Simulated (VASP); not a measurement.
# Sb in VASP: single point with HSE06

Aim: the single point of Sb with HSE06.

All numbers are computed with VASP 6.6.1; they aren't measurements. Logs are shortened: lines on timing, memory, paths and dates and some standing lists are left out, and cuts for length are marked.

**1. The cell of the first run**

The cell holds a slab with vacuum, 4 atoms: a = 4.003 Å, b = 4.003 Å, c = 35.200 Å, α = 90.00°, β = 90.00°, γ = 120.00°.

**2. Single point, HSE06**

File POSCAR:

```
Sb
1.0
    4.0032600233      0.0000000000      0.0000000000
   -2.0016300117      3.4669248782      0.0000000000
    0.0000000000      0.0000000000     35.2000000000
Sb
4
Direct
    0.3333333333      0.6666666667      0.4617010918
    0.6666666667      0.3333333333      0.4145075345
    0.3333333333      0.6666666667      0.5854924655
    0.6666666667      0.3333333333      0.5382989082
```

File INCAR.step1:

```
ALGO = Normal ; DIPOL = 0.5 0.5 0.500
EDIFF = 1E-5 ; ENCUT = 520
GGA = PE ; IDIPOL = 3
ISIF = 2 ; ISMEAR = -1
LASPH = True ; LCHARG = False
LDIPOL = True ; LREAL = False
LUSENCCL = False ; LWAVE = True
NBANDS = 18 ; NELM = 100
PREC = Accurate ; SIGMA = 0.03
```

File INCAR.step2:

```
ALGO = Normal ; DIPOL = 0.5 0.5 0.500
EDIFF = 1E-6 ; ENCUT = 520
GGA = PE ; HFSCREEN = 0.2079
IDIPOL = 3 ; ISIF = 2
ISMEAR = -1 ; ISTART = 1
LASPH = True ; LCHARG = False
LDIPOL = True ; LHFCALC = True
LREAL = False ; LUSENCCL = False
LWAVE = False ; NBANDS = 18
NELM = 100 ; PREC = Accurate
PRECFOCK = Normal ; SIGMA = 0.03
```

File KPOINTS:

```
k-points
0
Gamma
  3 3 1
```

Potentials or basis: VASP PAW PBE potentials, release 64 (Sb).

On the command line:

```bash
$ cat potpaw_PBE.64/Sb/POTCAR > POTCAR
$ cp INCAR.step1 INCAR
$ mpirun -np 1 vasp_std > vasp.out
$ cp INCAR.step2 INCAR
$ mpirun -np 1 vasp_std > vasp.out
```

OUTCAR:

```text
EDIFF = 1E-6
   ENCUT = 520
   GGA = PE
   HFSCREEN = 0.2079
   ISIF = 2
   ISMEAR = -1
   ISTART = 1
   LASPH = True
   LHFCALC = True
   LREAL = False
   NELM = 100
   PREC = Accurate
   PRECFOCK = Normal

 ion  position               nearest neighbor table
   1  0.333  0.667  0.462-   2 2.85   2 2.85   2 2.85   4 3.55   4 3.55   4 3.55
   2  0.667  0.333  0.415-   1 2.85   1 2.85   1 2.85
   3  0.333  0.667  0.585-   4 2.85   4 2.85   4 2.85
   4  0.667  0.333  0.538-   3 2.85   3 2.85   3 2.85   1 3.55   1 3.55   1 3.55

  LATTYP: Found a hexagonal cell.
 ALAT       =     4.0032600233
 C/A-ratio  =     8.7928337892

  Lattice vectors:

 A1 = (   4.0032600233,   0.0000000000,   0.0000000000)
 A2 = (  -2.0016300117,   3.4669248782,   0.0000000000)
 A3 = (   0.0000000000,   0.0000000000,  35.2000000000)

Analysis of symmetry for initial positions (statically):
=====================================================================
 Subroutine PRICEL returns:
 Original cell was already a primitive cell.

 Routine SETGRP: Setting up the symmetry group for a
 hexagonal supercell.

 Subroutine GETGRP returns: Found 12 space group operations
 (whereof 12 operations were pure point group operations)
 out of a pool of 24 trial point group operations.

The static configuration has the point symmetry D_3d.

Analysis of symmetry for dynamics (positions and initial velocities):
=====================================================================
 Subroutine PRICEL returns:
 Original cell was already a primitive cell.

 Routine SETGRP: Setting up the symmetry group for a
 hexagonal supercell.

 Subroutine GETGRP returns: Found 12 space group operations
 (whereof 12 operations were pure point group operations)
 out of a pool of 24 trial point group operations.

The dynamic configuration has the point symmetry D_3d.

 Subroutine INISYM returns: Found 12 space group operations
 (whereof 12 operations are pure point group operations),
 and found     1 'primitive' translations

----------------------------------------------------------------------------------------

                                     Primitive cell

  volume of cell :     488.5409

  direct lattice vectors                    reciprocal lattice vectors
     4.003260023  0.000000000  0.000000000     0.249796414  0.144220027 -0.000000000
    -2.001630012  3.466924878  0.000000000     0.000000000  0.288440054  0.000000000
     0.000000000  0.000000000 35.200000000     0.000000000 -0.000000000  0.028409091

  length of vectors
     4.003260023  4.003260023 35.200000000     0.288440054  0.288440054  0.028409091

  position of ions in fractional coordinates (direct lattice)
     0.333333333  0.666666667  0.461701092
     0.666666667  0.333333333  0.414507534
     0.333333333  0.666666667  0.585492466
     0.666666667  0.333333333  0.538298908

  ion indices of the primitive-cell ions
   primitive index   ion index
                 1           1
                 2           2
                 3           3
                 4           4

----------------------------------------------------------------------------------------

 KPOINTS: k-points

Automatic generation of k-mesh.
 Grid dimensions read from file:
 generate k-points for:    3    3    1

 Generating k-lattice:

  Cartesian coordinates                     Fractional coordinates (reciprocal lattice)
     0.083265471  0.048073342 -0.000000000     0.333333333  0.000000000  0.000000000
     0.000000000  0.096146685  0.000000000     0.000000000  0.333333333  0.000000000
     0.000000000 -0.000000000  0.028409091     0.000000000  0.000000000  1.000000000

  Length of vectors
     0.096146685  0.096146685  0.028409091

  Shift w.r.t. Gamma in fractional coordinates (k-lattice)
     0.000000000  0.000000000  0.000000000

 Subroutine IBZKPT returns following result:
 ===========================================

 Found      3 irreducible k-points:

 Following reciprocal coordinates:
            Coordinates               Weight
  0.000000  0.000000  0.000000      1.000000
  0.333333  0.000000  0.000000      6.000000
  0.333333  0.333333  0.000000      2.000000
   k-points           NKPTS =      3   k-points in BZ     NKDIM =      9   number of bands    NBANDS=     18
   number of dos      NEDOS =    301   number of ions     NIONS =      4
   total plane-waves  NPLWV = 243000
   dimension x,y,z NGX =    30 NGY =   30 NGZ =  270
   dimension x,y,z NGXF=    60 NGYF=   60 NGZF=  540
   ions per type =               4
   NGX,Y,Z   is equivalent  to a cutoff of  12.46, 12.46, 12.75 a.u.
   NGXF,Y,Z  is equivalent  to a cutoff of  24.92, 24.92, 25.50 a.u.
 SYSTEM =  unknown system
   PREC   = accura    normal or accurate (medium, high low for compatibility)
   ISTART =      1    job   : 0-new  1-cont  2-samecut
   ICHARG =      0    charge: 1-file 2-atom 10-const
   ISPIN  =      1    spin polarized calculation?
   LNONCOLLINEAR =      F non collinear calculations
   LSORBIT =      F    spin-orbit coupling
   LASPH  =      T    aspherical Exc in radial PAW
   ENCUT  =  520.0 eV  38.22 Ry    6.18 a.u.   7.44  7.44 65.45*2*pi/ulx,y,z
   NELM   =    100;   NELMIN=  2; NELMDL=  0     # of ELM steps
   EDIFF  = 0.1E-05   stopping-criterion for ELM
   LREAL  =      F    real-space projection
   EDIFFG = 0.1E-04   stopping-criterion for IOM
   NSW    =      0    number of steps for IOM
   IBRION =     -1    ionic relax: 0-MD 1-quasi-New 2-CG
   NFREE  =      0    steps in history (QN), initial steepest desc. (CG)
   ISIF   =      2    stress and relaxation
   ISYM   =      3    0-nonsym 1-usesym 2-fastsym
   POTIM  = 0.5000    time-step for ionic-motion
   TEBEG  =    0.0;   TEEND  =   0.0 temperature during run
   PSTRESS=    0.0 pullay stress
   NELECT =      20.0000    total number of electrons
   NUPDOWN=      -1.0000    fix difference up-down
   EMIN   =  10.00;   EMAX   =-10.00  energy-range for DOS
   EFERMI =   0.00;   METHOD = LEGACY
   ISMEAR =    -1;   SIGMA  =   0.03  broadening in eV -4-tet -1-fermi 0-gaus
   EFERMI_NEDOS =   21; number of points for ismear=-14 and -15
   IALGO  =     38    algorithm
   IMIX   =      1    mixing-type and parameters
     AMIX     =   0.40;   BMIX     =  1.00
     AMIX_MAG =   1.60;   BMIX_MAG =  1.00
  volume/ion in A,a.u.               =     122.14       824.21
  Fermi-wavevector in a.u.,A,eV,Ry     =   0.564224  1.066228  4.331390  0.318348
  Thomas-Fermi vector in A             =   1.601694
   LORBIT       =      0    0 simple, 1 ext, 2 COOP (PROOUT), +10 PAW based schemes
   GGA     = PE    functional components
   LHFCALC =     T    Hartree Fock is set to
   PRECFOCK=normal    Normal, Fast or Accurate (Low or Medium for compatibility)
   ENCUT4O =  -1.0   cutoff for four orbital integrals eV
   NKREDX  =     1    reduce k-point grid by
   NKREDY  =     1    reduce k-point grid by
   NKREDZ  =     1    reduce k-point grid by
   AEXX    =    0.2500 exact exchange contribution
   HFSCREEN=    0.2079 screening length (either q_TF or 0.3 A-1)
   HFSCREENC=   0.2079 screening length for correlation (either q_TF or 0.3 A-1)
   ENCUTFOCK=  -1.0 apply spherical cutoff to Coloumb kernel
   IVDW    =     0    specifies the selected vdW correction
   LEPSILON=     F    determine dielectric tensor
   LRPA    =     F    only Hartree local field effects (RPA)
 non-spin polarized calculation
  energy-cutoff  :      520.00
  volume of cell :      488.54
 maximum number of plane-waves:     13241
 NGX is ok and might be reduce to    30
  NGX = 24; NGY = 24; NGZ =210

 number of electron      19.9999997 magnetization

 dipolmoment           0.000000      0.000000     -0.000000 electrons x Angstroem

 Free energy of the ion-electron system (eV)
  ---------------------------------------------------
  ext. energy  EPLUGINS =         0.00000000
  ---------------------------------------------------
  free energy    TOTEN  =       -19.26149316 eV

  energy without entropy =      -19.26054629  energy(sigma->0) =      -19.26101972

 E-fermi :  -1.6419     XC(G=0):  -2.2858

 val. band max:       -1.7732453177   @ k =   0.0000   0.0000   0.0000
 cond. band min:      -1.4895363330   @ k =   0.3333   0.3333   0.0000
 fundamental gap:      0.2837089847
 Fermi energy:        -1.6418805192

 k-point     1 :       0.0000    0.0000    0.0000
  band No.  band energies     occupation
      1     -15.4270      2.00000
      2     -14.9399      2.00000
      3     -10.3989      2.00000
      4      -8.5445      2.00000
      5      -4.0177      2.00000
      6      -2.4984      2.00000
[... 10 lines left out ...]
     17       2.5028      0.00000
     18       2.5667      0.00000

 k-point     2 :       0.3333    0.0000    0.0000
  band No.  band energies     occupation
      1     -14.0673      2.00000
      2     -13.5945      2.00000
      3     -10.1245      2.00000
      4      -9.7856      2.00000
      5      -6.6248      2.00000
      6      -5.4614      2.00000
[... 10 lines left out ...]
     17       3.2146      0.00000
     18       3.7748      0.00000

 k-point     3 :       0.3333    0.3333    0.0000
  band No.  band energies     occupation
      1     -11.9512      2.00000
      2     -11.9512      2.00000
      3     -11.5752      2.00000
      4     -11.5752      2.00000
      5      -6.8045      2.00000
      6      -6.2274      2.00000
[... 10 lines left out ...]
     17       4.7615      0.00000
     18       5.9991      0.00000

------------------------ aborting loop because EDIFF is reached ----------------------------------------

 vacuum level on the upper side and lower side of the slab       (xc-potential included)         0.002         0.002

  FORCE on cell =-STRESS in cart. coord.  units (eV):
  Direction    XX          YY          ZZ          XY          YZ          ZX
  --------------------------------------------------------------------------------------
  -------------------------------------------------------------------------------------
  Total        3.8944049      3.8944049     -0.4826188     -0.0000000      0.0000000     -0.0000000
  in kB       12.7717611     12.7717611     -1.5827559     -0.0000000      0.0000000     -0.0000000
  external PRESSURE =       7.9869221 kB  Pullay stress =       0.0000000 kB

 VOLUME and BASIS-vectors are now :
 -----------------------------------------------------------------------------
  energy-cutoff  :      520.00
  volume of cell :      488.54
      direct lattice vectors                 reciprocal lattice vectors
     4.003260023  0.000000000  0.000000000     0.249796414  0.144220027 -0.000000000
    -2.001630012  3.466924878  0.000000000     0.000000000  0.288440054  0.000000000
     0.000000000  0.000000000 35.200000000     0.000000000 -0.000000000  0.028409091

 POSITION                                       TOTAL-FORCE (eV/Angst)
 -----------------------------------------------------------------------------------
     -0.00000      2.31128     16.25188        -0.000000      0.000000     -0.605011
      2.00163      1.15564     14.59067         0.000000     -0.000000      0.346870
     -0.00000      2.31128     20.60933        -0.000000      0.000000     -0.346870
      2.00163      1.15564     18.94812         0.000000     -0.000000      0.605011
 -----------------------------------------------------------------------------------
    total drift:                               -0.000000      0.000000     -0.000000

  FREE ENERGIE OF THE ION-ELECTRON SYSTEM (eV)
  ---------------------------------------------------
  free  energy   TOTEN  =       -19.2614931577 eV

  energy  without entropy=      -19.2605462903  energy(sigma->0) =      -19.26101972

 vacuum level on the upper side and lower side of the slab         2.803         2.803
```

It took 2 min on 1 × NVIDIA H100 80GB with 1 thread of AMD EPYC 7R13 (Zen 3), shared host; peak memory 1.4 GiB.

What came out:

```
Free energy            : -19.2615 eV
Largest force          : 0.605 eV/Å
Band gap on the k mesh : 0.28 eV, indirect (least direct gap 2.01 eV)
```

Forces in eV/Å, atoms in the order of the input:
```
Sb   0.000  0.000 -0.605
Sb   0.000  0.000  0.347
Sb   0.000  0.000 -0.347
Sb   0.000  0.000  0.605
```

Caveat: the k points lie up to 0.60 Å⁻¹ apart; the PAW data sets were made with another functional, which shifts forces and pressure a little; spin-orbit coupling is left out, which moves the levels of the heavy elements.
